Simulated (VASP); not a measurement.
An input for the unnamed code (written as the equivalent of a VASP run, and not itself run):

Unnamed-code input:
```yaml
crystal:
  lattice:
    - [-2.5296300, 2.5296300, 8.9254760]
    - [2.5296300, -2.5296300, 8.9254760]
    - [2.5296300, 2.5296300, -8.9254760]
  atoms:
    - { symbol: Sr, position: [0.0000000, 0.5000000, 0.5000000] }
    - { symbol: Sr, position: [0.5000000, 0.0000000, 0.5000000] }
    - { symbol: Sr, position: [0.3219100, 0.3219100, 0.0000000] }
    - { symbol: Sr, position: [0.6780900, 0.6780900, 0.0000000] }
    - { symbol: Sb, position: [0.1346700, 0.1346700, 0.0000000] }
    - { symbol: Sb, position: [0.8653300, 0.8653300, 0.0000000] }
kpoints:
  mp_grid: { grid: [4, 4, 4] }
hamiltonian:
  xc: pbesol
  pseudopotentials: { kind: paw }
magnetization: { noncollinear: true, spin_orbit: true }
scf:
  occupations: { method: fermi_dirac, width: 0.1 }
  max_iter: 100
output: { forces: true, stress: true, eigenvalues: true }
```

Q: Translate this input to VASP (INCAR, KPOINTS, POSCAR, choice of POTCAR).

A: This is not unique; one that fits is 
**INCAR**
```
! general
SYSTEM       =Sr2Sb
PREC         =Accurate
ENCUT        =300
LREAL        =.FALSE.
LASPH        =.TRUE.

! electronic loop
EDIFF        =1E-6   ! SCF stop (eV)
NELM         =100   ! most electronic steps
ALGO         =Normal   ! blocked Davidson
LMAXMIX      =4   ! l cut-off of mixed one-centre charges

! smearing
ISMEAR       =-1
SIGMA        =0.1

! functional
GGA          =PS   ! PBEsol
GGA_COMPAT   =.FALSE.

! spin
MAGMOM       =18*0.0
LSORBIT      =.TRUE.
LNONCOLLINEAR=.TRUE.

! ions
ISIF         =2

! output
LWAVE        =.FALSE.
LCHARG       =.FALSE.
LORBIT       =11
```

**KPOINTS**
```
Automatic mesh
0
Gamma
4 4 4
0 0 0
```

**POSCAR**
```
Sr2Sb
1
   -2.5296300000     2.5296300000     8.9254760000
    2.5296300000    -2.5296300000     8.9254760000
    2.5296300000     2.5296300000    -8.9254760000
Sr Sb
4 2
Direct
  0.0000000000   0.5000000000   0.5000000000
  0.5000000000   0.0000000000   0.5000000000
  0.3219100000   0.3219100000   0.0000000000
  0.6780900000   0.6780900000   0.0000000000
  0.1346700000   0.1346700000   0.0000000000
  0.8653300000   0.8653300000   0.0000000000
```

POTCAR, in this order: Sr_sv Sb (PBE.64 set). Program: vasp_ncl.

The two are equivalent in intent, not identical: each code has its own PAW files, so the cut-off isn't converted (ENCUT is set for VASP's; basis.ecutwfc is left out, and the unnamed code then takes the one that its files recommend); the unnamed code stops its SCF on the density residual and VASP on the energy change (EDIFF).

The structure comes from a computed database's Sr2Sb entry; how it stands against other phases isn't given here. The cell was not relaxed at this level. The k-mesh is coarse (spacing up to 0.44 per Å, 2π included), so the numbers may not be converged in it. The run is one of a series of settings (GGA_COMPAT = .FALSE., LNONCOLLINEAR = .TRUE., LSORBIT = .TRUE., MAGMOM = 0.0 0.0 0.0 0.0 0.0 0.0 0.0 0.0 0.0 0.0 0.0 0.0 0.0 0.0 0.0 0.0 0.0 0.0, program vasp_ncl against the base run), some of them coarse on purpose.
